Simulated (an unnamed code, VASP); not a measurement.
## Cross-check of TiO2 between VASP and the unnamed code

Wanted: the spread between two codes on one cell, functional and k mesh. The cell is taken from a series of runs on this material, whose earlier steps may have relaxed, scaled, displaced or heated it; both programs get it as it stands.

Program: the unnamed code. Level of theory: plane waves, with VASP 6.6.1 beside it; LDA. Results are calculated unless marked as measured.

## 1. The starting structure

The cell holds 9 atoms: 3 Ti and 6 O. Cell: a = 4.891 Å, b = 4.891 Å, c = 28.700 Å, α = 90.0°, β = 90.0°, γ = 60.0°. It derives from TiO2. Vacuum lies along c.

Coordinates:

```xyz
9
Lattice="0.0000 -4.8913 0.0000 -4.2360 -2.4457 0.0000 0.0000 0.0000 -28.7000" Properties=species:S:1:pos:R:3
Ti   -2.8240   -3.2609  -18.7000
Ti   -1.4120   -5.7065  -18.4800
Ti    0.0000   -3.2609  -18.9200
O    -1.4385   -4.1220  -17.5898
O    -0.0265   -1.5845  -17.5898
O    -2.7710   -1.6304  -17.5898
O    -1.3855   -4.0302  -19.8102
O    -4.2095   -4.1220  -19.8102
O    -2.8770   -6.5218  -19.8102
```

## 2. VASP: single point, LDA, pair 1

A single point takes one fixed geometry, so differences don't come from the geometry; what else differs is listed under the comparison.

Lines of VASP's logs that name or quote its potential files are left out.

Contents of INCAR:

```
SYSTEM = TiO2
PREC = Accurate
ENCUT = 520
EDIFF = 1E-06
NELM = 120
ISMEAR = 0
SIGMA = 0.02
LREAL = .FALSE.
ALGO = Normal
GGA = PW92
NBANDS = 45
LASPH = .TRUE.
LORBIT = 11
LWAVE = .FALSE.
LCHARG = .FALSE.
ISIF = 2
LDIPOL = .TRUE.
IDIPOL = 3
DIPOL = 0.5 0.5 0.652
LVHAR = .TRUE.
GGA_COMPAT = .FALSE.
EFERMI = MIDGAP
NELMDL = -8
KPAR = 2
```

Contents of POSCAR:

```
TiO2
1.0
    0.0000000000     -4.8913177043      0.0000000000
   -4.2360053899     -2.4456588522      0.0000000000
    0.0000000000      0.0000000000    -28.7000000000
Ti O
3 6
Direct
    0.3333333333      0.6666666667      0.6515680232
    1.0000000000      0.3333333334      0.6439026176
    0.6666666666      0.0000000000      0.6592334288
    0.6729216045      0.3395882712      0.6128841853
    0.3208234576      0.0062549379      0.6128841853
    0.0062549378      0.6541567910      0.6128841853
    0.6604117288      0.3270783955      0.6902518611
    0.3458432090      0.9937450622      0.6902518611
    0.9937450621      0.6791765424      0.6902518611
```

Contents of KPOINTS:

```
Automatic mesh
0
Gamma
6 6 1
0 0 0
```

The projector-augmented-wave data sets are Ti_sv and O (LDA family, release 64).

Started as:

```console
mpirun -np 2 vasp_std
```

Numbers of over 12 decimals in the logs are rounded to 6 here.

Output:

```text
[banner, memory and clock lines left out]
running    2 mpi-ranks, on    1 nodes
 distrk:  each k-point on    1 cores,    2 groups
 distr:  one band on    1 cores,    1 groups

 POSCAR found type information on POSCAR TiO
 POSCAR found :  2 types and       9 ions
|                                                                             |
|               ----> ADVICE to this user running VASP <----                  |
|                                                                             |
|     You enforced a specific xc type in the INCAR file but a different       |
|     [... a line on the potential file left out ...]
|     I HOPE YOU KNOW WHAT YOU ARE DOING!                                     |
|                                                                             |

 LDA part: xc-table for (Slater(with rela. corr.)+PW92), standard interpolation
 POSCAR, INCAR and KPOINTS ok, starting setup
 FFT: planning ... GRIDC
 FFT: planning ... GRID_SOFT
 FFT: planning ... GRID
 WAVECAR not read
 entering main loop
       N       E                     dE             d eps       ncg     rms          rms(c)
DAV:   1     0.848723071557E+03    0.84872E+03   -0.34033E+04   766   0.131E+03
DAV:   2     0.549852753827E+02   -0.79374E+03   -0.77495E+03   859   0.384E+02
DAV:   3    -0.926849064921E+02   -0.14767E+03   -0.14664E+03   810   0.169E+02
DAV:   4    -0.104390272004E+03   -0.11705E+02   -0.11689E+02  1068   0.478E+01
DAV:   5    -0.105007374461E+03   -0.61710E+00   -0.61702E+00   940   0.910E+00
DAV:   6    -0.105025227120E+03   -0.17853E-01   -0.17852E-01  1015   0.176E+00
DAV:   7    -0.105025762537E+03   -0.53542E-03   -0.53541E-03   924   0.261E-01
DAV:   8    -0.105025774800E+03   -0.12263E-04   -0.12263E-04  1012   0.468E-02    0.404E+01
DAV:   9    -0.870104191316E+02    0.18015E+02   -0.18815E+02   866   0.999E+01    0.226E+01
DAV:  10    -0.846858433688E+02    0.23246E+01   -0.89443E+01   874   0.604E+01    0.152E+01
DAV:  11    -0.831274732097E+02    0.15584E+01   -0.19878E+01   845   0.340E+01    0.678E+00
DAV:  12    -0.826158870814E+02    0.51159E+00   -0.44392E+00   888   0.142E+01    0.180E+00
DAV:  13    -0.826241376667E+02   -0.82506E-02   -0.12823E-01   810   0.275E+00    0.148E+00
DAV:  14    -0.826443882342E+02   -0.20251E-01   -0.22438E-01   852   0.322E+00    0.134E+00
[...]
DAV:  22    -0.826250850625E+02   -0.64782E-04   -0.53665E-06   610   0.120E-02    0.453E-03
DAV:  23    -0.826252399151E+02   -0.15485E-03   -0.92115E-06   563   0.127E-02    0.477E-03
DAV:  24    -0.826252857869E+02   -0.45872E-04   -0.28384E-06   554   0.941E-03    0.243E-03
DAV:  25    -0.826253126070E+02   -0.26820E-04   -0.18807E-06   501   0.564E-03    0.151E-03
DAV:  26    -0.826253221488E+02   -0.95418E-05   -0.27501E-07   426   0.272E-03    0.104E-03
DAV:  27    -0.826253272474E+02   -0.50986E-05   -0.15061E-07   406   0.164E-03    0.419E-04
DAV:  28    -0.826253320910E+02   -0.48437E-05   -0.14984E-07   421   0.131E-03    0.431E-04
DAV:  29    -0.826253327039E+02   -0.61283E-06   -0.31401E-08   375   0.976E-04
   1 F= -.82625333E+02 E0= -.82625333E+02  d E =0.000000E+00
```

Hardware: 2 MPI ranks of AMD EPYC 7R43 (Zen 3), shared host.

From OUTCAR (step 2):

```text
ion  position               nearest neighbor table
   1  0.333  0.667  0.652-   4 1.97   7 1.97   9 1.97   6 1.97   5 1.97   8 1.97   2 2.83   3 2.83
                             3 2.83   2 2.83   2 2.83   3 2.83
   2  0.000  0.333  0.644-   6 1.82   5 1.82   4 1.82   9 2.14   8 2.14   7 2.14   1 2.83   1 2.83
                             1 2.83   3 2.86   3 2.86   3 2.86
   3  0.667  0.000  0.659-   8 1.82   9 1.82   7 1.82   5 2.14   6 2.14   4 2.14   1 2.83   1 2.83
                             1 2.83   2 2.86   2 2.86   2 2.86
   4  0.673  0.340  0.613-   2 1.82   1 1.97   3 2.14
   5  0.321  0.006  0.613-   2 1.82   1 1.97   3 2.14
   6  0.006  0.654  0.613-   2 1.82   1 1.97   3 2.14
   7  0.660  0.327  0.690-   3 1.82   1 1.97   2 2.14
   8  0.346  0.994  0.690-   3 1.82   1 1.97   2 2.14
   9  0.994  0.679  0.690-   3 1.82   1 1.97   2 2.14

  LATTYP: Found a hexagonal cell.
 ALAT       =     4.8913177043
 C/A-ratio  =     5.8675395333

 Subroutine GETGRP returns: Found  6 space group operations
 (whereof  1 operations were pure point group operations)

The static configuration has the point symmetry C_1 .
 The point group associated with its full space group is D_3 .

 Found      7 irreducible k-points:

   k-points           NKPTS =      7   k-points in BZ     NKDIM =      7   number of bands    NBANDS=     45

   dimension x,y,z NGX =    36 NGY =   36 NGZ =  216
   dimension x,y,z NGXF=    72 NGYF=   72 NGZF=  432

   ENCUT  =  520.0 eV  38.22 Ry    6.18 a.u.   9.09  9.09 53.36*2*pi/ulx,y,z

   NELECT =      72.0000    total number of electrons

 k-points in reciprocal lattice and weights: Automatic mesh
   0.00000000  0.00000000  0.00000000       0.028
   0.16666667 -0.00000000  0.00000000       0.167
   0.33333333  0.00000000  0.00000000       0.167
   0.50000000  0.00000000  0.00000000       0.083
   0.33333333  0.16666667  0.00000000       0.167
   0.50000000  0.16666667  0.00000000       0.333
  -0.33333333  0.33333333  0.00000000       0.056

 dipolmoment           0.000000      0.000000     -0.000004 electrons x Angstroem

 average (electrostatic) potential at core
       1 -87.2603       2 -86.7160       3 -86.7160       4 -81.7222       5 -81.7222
       6 -81.7222       7 -81.7222       8 -81.7222       9 -81.7222

 E-fermi :  -5.9216

 k-point     1 :       0.0000    0.0000    0.0000
  band No.  band energies     occupation
    ...
     32      -8.5126      2.00000
     33      -8.4432      2.00000
     34      -7.5433      2.00000
     35      -7.0624      2.00000
     36      -7.0624      2.00000
     37      -4.6848      0.00000
     38      -4.6848      0.00000
     39      -3.6855      0.00000
     40      -2.9577      0.00000
     41      -2.8686      0.00000
    ...

 k-point     2 :       0.1667   -0.0000    0.0000
  band No.  band energies     occupation
    ...
     32      -8.6912      2.00000
     33      -8.5694      2.00000
     34      -7.3762      2.00000
     35      -7.0182      2.00000
     36      -6.9719      2.00000
     37      -4.9336      0.00000
     38      -4.7680      0.00000
     39      -3.5655      0.00000
     40      -3.0497      0.00000
     41      -2.7021      0.00000
    ...

 k-point     3 :       0.3333    0.0000    0.0000
  band No.  band energies     occupation
    ...
     32      -8.7753      2.00000
     33      -8.3457      2.00000
     34      -7.1932      2.00000
     35      -6.9728      2.00000
     36      -6.8579      2.00000
     37      -5.0514      0.00000
     38      -4.7111      0.00000
     39      -4.0709      0.00000
     40      -2.8622      0.00000
     41      -2.5156      0.00000
    ...

  Total        4.3156898      4.3156898      2.4493532      0.0000000      0.0000000     -0.0000000
  in kB       11.6277727     11.6277727      6.5992976      0.0000000      0.0000000     -0.0000000
  external PRESSURE =       9.9516143 kB  Pullay stress =       0.0000000 kB

  energy-cutoff  :      520.00
  volume of cell :      594.65
      direct lattice vectors                 reciprocal lattice vectors
     0.000000000 -4.891317704  0.000000000     0.118035733 -0.204443886  0.000000000
    -4.236005390 -2.445658852  0.000000000    -0.236071465  0.000000000  0.000000000
     0.000000000  0.000000000-28.700000000     0.000000000  0.000000000 -0.034843206

 POSITION                                       TOTAL-FORCE (eV/Angst)
 -----------------------------------------------------------------------------------
     -2.82400     -3.26088    -18.70000        -0.000000     -0.000000      0.000000
     -1.41200     -0.81522    -18.48001        -0.000000     -0.000000      0.085195
      0.00000     -3.26088    -18.92000        -0.000000     -0.000000     -0.085195
     -1.43850     -4.12199    -17.58978        -0.158777      0.845282      0.385955
     -0.02650     -1.58455    -17.58978         0.811424     -0.285136      0.385955
     -2.77101     -1.63044    -17.58978        -0.652647     -0.560146      0.385955
     -1.38551     -4.03021    -19.81023        -0.811424     -0.285136     -0.385955
     -4.20951     -4.12199    -19.81023         0.158777      0.845282     -0.385955
     -2.87700     -6.52176    -19.81023         0.652647     -0.560146     -0.385955
 -----------------------------------------------------------------------------------
    total drift:                               -0.000004      0.000003     -0.000031

  FREE ENERGIE OF THE ION-ELECTRON SYSTEM (eV)
  ---------------------------------------------------
  free  energy   TOTEN  =       -82.6253327039 eV

  energy  without entropy=      -82.6253327039  energy(sigma->0) =      -82.62533270

 vacuum level on the upper side and lower side of the slab         2.030         2.030

 total charge
# of ion       s       p       d       tot
------------------------------------------
    1        2.229   6.296   1.923  10.448
    2        2.250   6.314   2.078  10.643
    3        2.250   6.314   2.078  10.643
    4        1.576   3.427   0.000   5.003
    5        1.576   3.427   0.000   5.003
    6        1.576   3.427   0.000   5.003
    7        1.576   3.427   0.000   5.003
    8        1.576   3.427   0.000   5.003
    9        1.576   3.427   0.000   5.003
--------------------------------------------------
tot         16.186  39.484   6.080  61.750

[... 3 further parts left out ...]
```

This run has no spin polarisation, so a moment on Ti, if there is one, isn't seen.

## 3. The unnamed code: single point, LDA, pair 1

The unnamed code runs on its default PAW (the set named soft_2) files.

The same cell, functional (in two slightly different forms), mesh and smearing now go to the unnamed code, which takes its cutoff from its data sets.

Contents of input.yaml:

```yaml
crystal:
  lattice:
    - [0.0, -4.8913177043, 0.0]
    - [-4.2360053899, -2.4456588522, 0.0]
    - [0.0, 0.0, -28.7]
  atoms:
    - { symbol: Ti, position: [0.3333333333, 0.6666666667, 0.6515680232] }
    - { symbol: Ti, position: [0.0, 0.3333333333, 0.6439026382] }
    - { symbol: Ti, position: [0.6666666667, 0.0, 0.6592334495] }
    - { symbol: O, position: [0.6729217385, 0.3395882119, 0.6128841063] }
    - { symbol: O, position: [0.3208234949, 0.006254506, 0.6128840691] }
    - { symbol: O, position: [1.0062543128, 0.6541568283, 0.6128841436] }
    - { symbol: O, position: [0.6604115949, 0.3270784548, 0.6902517822] }
    - { symbol: O, position: [0.3458431717, -0.006254506, 0.6902517449] }
    - { symbol: O, position: [0.9937456872, 0.679176505, 0.6902518195] }
  periodic: [true, true, false]
kpoints:
  mp_grid: { grid: [6, 6, 1] }
hamiltonian:
  xc: lda
scf:
  occupations: { method: gaussian, width: 0.02 }
output:
  forces: true
  stress: true
  eigenvalues: true
```

Started as:

```console
dft run input.yaml --threads 8 --pin off --max-ram 14336MiB --backend cpu --events-out ev --progress --plain --runs-dir out
```

Output:

```text
Warning: the atoms were moved onto the symmetric positions of the space group found under crystal.symmetry.tolerance 1.0e-5 (fractional; no operation is sought that the atoms, as they stand in a round, miss by more than twice it, and no atom is moved by as much as it), and the run uses the moved positions. Before a round's move an operation carried an atom to 5.94e-6 Å from where it should land, the largest such dist [...]
Engine: dft, x86_64-unknown-linux-gnu
Pseudopotentials: kind: paw
Pseudopotential: Ti, paw, valence charge 12, recommended cutoff 420 eV (normal), Ti.paw
Pseudopotential: O, paw, valence charge 6, recommended cutoff 420 eV (normal), O.paw
Functional definition: SPW92
  exchange = slater_x
  correlation = pw_c
Crystal: 9 atoms, lattice volume = 594.654 Å³
Basis set: ecut = 420 eV, 11633 PW (Γ)
Bands: 45, of which v1, the nominal top of the filled ones, is band 36 counted from 1 (35 counted from 0)
Symmetry: 6 space group operations
Space group: P321 (ITA 150), of the structure as read, at distance tolerance 8.4e-5 Å
k-points: 7 of 36 (time reversal used)
Non-local potential: Ti, projectors of the file, l = 0: 3, l = 1: 2, l = 2: 3, l = 3: 1
Non-local potential: O, projectors of the file, l = 0: 2, l = 1: 2, l = 2: 1
PAW form: soft (Blöchl's): semilocal exchange-correlation on the pseudo side does not see the compensation charge
PAW frozen core: Ti, regenerated for the run's functional, and the local potential with it (the file was generated under x = pbe(κ = 0.804, μ = 0.219515), c = pbe(β = 0.066725))
PAW frozen core: O, regenerated for the run's functional, and the local potential with it (the file was generated under x = pbe(κ = 0.804, μ = 0.219515), c = pbe(β = 0.066725))
PAW one-centre angular grid: Ti, 590 points (default); XC on 64 Gauss nodes
PAW one-centre angular grid: O, 110 points (default); XC on 64 Gauss nodes
Initial density: superposition of atomic densities (neutral atoms: chi_scale 0, normalization atom), corrected by the library's trained network
Initial wavefunctions: pseudopotential atomic-orbital guess
Functional: x = slater, c = lda
SCF iter   1: F=—  HF=-10690.196044 eV  |F-HF|=—  |Δ(HF+E_count)|=         —  Δρ=1.03e-2  dr2=5.75e-1  ethr=1.77e-3  ⟨swp⟩=11.9  Hψ=2041  notcnv=0  defer=2
preconditioner: auto → Resta (q_TF=auto, 1.919 Å⁻¹)  ε∞=2.2  [insulator: Δε(μ)=1.631 eV  Ē_g=9.636 eV  σ=0.020 eV  W_gap=1.00  n_scr=82 (ndim 8)  ℏωp=10.5 eV  f_vac=0.819  D(μ)=0.00/eV (n_scr^D=0)  ε∞_Penn≈2.2  vacuum switching on, ρ_ref=6.7e-3 e/Å³]
SCF iter   2: F=—  HF=-10690.233736 eV  |F-HF|=—  |Δ(HF+E_count)|=   3.77e-2  Δρ=1.16e-2  dr2=9.08e-1  ethr=7.98e-4  ⟨swp⟩=3.7  Hψ=691  notcnv=0  defer=26
SCF iter   3: F=—  HF=-10690.091146 eV  |F-HF|=—  |Δ(HF+E_count)|=   1.43e-1  Δρ=2.36e-3  dr2=2.23e-2  ethr=7.98e-4  ⟨swp⟩=2.7  Hψ=543  notcnv=0  defer=26
SCF iter   4: F=—  HF=-10690.087511 eV  |F-HF|=—  |Δ(HF+E_count)|=   3.63e-3  Δρ=1.13e-3  dr2=1.06e-2  ethr=3.09e-5  ⟨swp⟩=4.4  Hψ=812  notcnv=0  defer=26
SCF iter   5: F=—  HF=-10690.085568 eV  |F-HF|=—  |Δ(HF+E_count)|=   1.94e-3  Δρ=4.14e-4  dr2=7.32e-4  ethr=1.47e-5  ⟨swp⟩=3.1  Hψ=617  notcnv=0  defer=26
SCF iter   6: F=—  HF=-10690.085883 eV  |F-HF|=—  |Δ(HF+E_count)|=   3.16e-4  Δρ=4.68e-4  dr2=1.07e-3  ethr=1.02e-6  ⟨swp⟩=3.4  Hψ=766  notcnv=0  defer=26
SCF iter   7: F=—  HF=-10690.085573 eV  |F-HF|=—  |Δ(HF+E_count)|=   3.10e-4  Δρ=7.46e-5  dr2=2.24e-5  ethr=1.02e-6  ⟨swp⟩=2.9  Hψ=636  notcnv=0  defer=26
SCF iter   8: F=—  HF=-10690.085593 eV  |F-HF|=—  |Δ(HF+E_count)|=   1.96e-5  Δρ=2.51e-5  dr2=4.04e-6  ethr=3.11e-8  ⟨swp⟩=3.6  Hψ=702  notcnv=0  defer=26
SCF iter   9: F=-10690.085592 eV  HF=-10690.085592 eV  |F-HF|=1.68e-8  |Δ(HF+E_count)|=   6.08e-7  Δρ=3.11e-6  dr2=4.96e-8  ethr=1.39e-10  ⟨swp⟩=18.4  Hψ=2512  notcnv=0
SCF 1 converged in 9 iterations: F = -10690.085592 eV  dr2 = 4.96e-8
  greatest PAW one-centre occupation: 0.999 electrons in one spin orbital (limit 2), on the Ti atom at site 0 (counted from 0), in its partial waves of l = 0
SCF converged after 9 iterations
Free energy (F): -10690.085592 eV
Harris-Foulkes:  -10690.085592 eV  (|F-HF|=1.68e-8)
Internal energy: -10690.085592 eV  (E = F + TS)
E sigma→0 (E₀):  -10690.085592 eV
Fermi energy:    -7.926596 eV
--- Per-component energies (eV) ---
  E_band       = -1837.617541
  E_kinetic    = 1872.489857
  E_local      = -143051.826721  (includes V_loc(G=0)·N_el)
  E_nonlocal   = 324.396518
  E_hartree    = 70337.287790
  E_xc         = -728.492744
  E_vxc        = -928.908840  (∫ρ·V_xc dr)
  E_paw        = -3874.817812  (= ΣΔE_a)
  E_vpaw       = -728.380744  (= ΣTr[D̂ρ^β])
  E_aug_tail   = 0.015022  (compensation charges beyond the density's cutoff)
  E_ewald      = 64429.303119
  E_core_change = 1.559380  (= ΣΔE_core)
  E_smearing   = -0.000000  (= −TS)
  E_closure    = 0.000000  (closes the sum)
  Σ components = -10690.085592   (vs F -10690.085592, Δ=0.00e0)
--- Forces (eV/Å), atoms counted from 1 ---
  atom   1  Ti     0.00000000     0.00000000     0.00000000
  atom   2  Ti    -0.00000000    -0.00000000     0.22357440
  atom   3  Ti     0.00000000     0.00000000    -0.22357440
  atom   4  O     -0.17819597     0.76499817     0.27337135
  atom   5  O      0.75160584    -0.22817685     0.27337135
  atom   6  O     -0.57340987    -0.53682132     0.27337135
  atom   7  O     -0.75160584    -0.22817685    -0.27337135
  atom   8  O      0.17819597     0.76499817    -0.27337135
  atom   9  O      0.57340987    -0.53682132    -0.27337135
  max |Σ_I F_I| component: 2.22e-16 eV/Å
--- 2D stress c σ (N/m, compression-positive) ---
        2.636974       0.000000       0.000000
        0.000000       2.636974       0.000000
        0.000000       0.000000       0.000000
  P = ½ c Tr σ = 2.6370 N/m
--- Band table (eV; the first three rows and the last of 7) ---
  k-point 0: bands = [... 32 lower, -10.4507, -9.5508, -9.0841, -9.0841, -6.6768, -6.6768, -5.6739, -4.9493, ... 5 higher]
  k-point 1: bands = [... 32 lower, -10.5771, -9.3845, -9.0390, -8.9924, -6.9253, -6.7594, -5.5576, -5.0382, ... 5 higher]
  k-point 2: bands = [... 32 lower, -10.3546, -9.2048, -8.9918, -8.8763, -7.0442, -6.7034, -6.0658, -4.8446, ... 5 higher]
  k-point 6: bands = [... 32 lower, -10.6206, -9.1599, -9.1599, -8.8088, -6.8879, -6.5656, -6.5656, -4.5814, ... 5 higher]
```

Elapsed: 3.7 s, on 8 threads of Intel Xeon 6975P-C (Granite Rapids), shared host.

## 4. Side by side

Known differences besides the potentials themselves: the unnamed code cuts the interaction across the vacuum, VASP repeats the sheet with a dipole correction (LDIPOL); the cutoff is 420 eV in the unnamed code and 520 eV in VASP; VASP's log shows a relativistic correction to its local exchange, the unnamed code's none. Total energies have different zeros and are not compared.

Compared:

```csv
quantity,unnamed code,VASP,difference
gap on the k mesh (eV),1.765,1.740,+0.024
```

Forces (eV/Å; atoms numbered as in POSCAR):

```csv
atom,"unnamed code x, y, z","VASP x, y, z"
Ti1,"0.000, 0.000, 0.000","0.000, 0.000, 0.000"
Ti2,"0.000, 0.000, 0.224","0.000, 0.000, 0.085"
Ti3,"0.000, 0.000, -0.224","0.000, 0.000, -0.085"
O4,"-0.178, 0.765, 0.273","-0.159, 0.845, 0.386"
O5,"0.752, -0.228, 0.273","0.811, -0.285, 0.386"
O6,"-0.573, -0.537, 0.273","-0.653, -0.560, 0.386"
O7,"-0.752, -0.228, -0.273","-0.811, -0.285, -0.386"
O8,"0.178, 0.765, -0.273","0.159, 0.845, -0.386"
O9,"0.573, -0.537, -0.273","0.653, -0.560, -0.386"
```

The forces differ by 76 meV/Å r.m.s., which is 17.0 % of the r.m.s. force of 0.445 eV/Å (both taken over all components). A gap on the mesh is an upper bound, since the band edges may lie between its points. Where the cell holds vacuum, a pressure given here is an average over it and none of the material.

[end of part 1 of 2]

[Lines on the potential files, build, host, timing and source positions are cut from VASP's logs without a mark.]

[Logs are printed without paths, hosts, clocks, repeated set-up lines and the standing remarks that a program may print on its own settings, such as how far it seeks lower states.]

[Hosts, paths, dates, database ids (printed as entryN), source tags and the programs' standing remarks are cut or masked in the printed files.]

[VASP runs that did not converge can be left out without a line of their own.]
